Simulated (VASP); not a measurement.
Crystal: TlGa.

```
Tl Ga
1.0
     0.00000    3.02488    3.02488
     3.02488    0.00000    3.02488
     3.02488    3.02488    0.00000
Tl Ga
1 1
Direct
  0.00000 0.00000 0.00000
  0.50000 0.50000 0.50000
```

The cell was built by a generator and needn't be a form met in nature.

```yaml
Program: VASP 6.6.1
Task: relaxation of cell and atoms
Functional: TPSS
Potentials_or_basis: VASP PAW PBE potentials, release 64 (Tl_d, Ga_d)
Cutoff: 600 eV
k_mesh: 8 × 8 × 8
Occupations: methfessel-paxton, width 0.1 eV
Spin: no spin polarisation
```

At the start: pressure -2.2 GPa; volume 27.68 Å³/atom.

Task: How do energy, volume and symmetry change on relaxing?

Result: Over 3 steps the energy falls by 15.5 meV/atom and the volume is 25.65 Å³/atom (-7.3 %); space group Fm-3m (No. 225, to 0.05 Å).

The path:
```tsv
step	energy change (eV)	largest force (eV/Å)	pressure (GPa)	volume (Å³)
1	0.0000	0.0000	-2.22	55.35
2	-0.0286	0.0000	-0.71	52.34
3	-0.0311	0.0000	-0.04	51.29
```

Final structure:
```
Tl Ga
1.0
     0.00000    2.94899    2.94899
     2.94899    0.00000    2.94899
     2.94899    2.94899    0.00000
Tl Ga
1 1
Direct
  0.00000 0.00000 0.00000
  0.50000 0.50000 0.50000
```

Caveat: the PAW data sets were made with another functional, which shifts forces and pressure a little.

Cost: the TPSS cell relaxation behind this (2 atoms in its input) took 4.6 min (wall time) on one MPI rank of Intel Xeon Platinum 8375C (Ice Lake). The command was `mpirun -np 1 vasp_std > vasp.out`. The host was shared, so the time is rough.
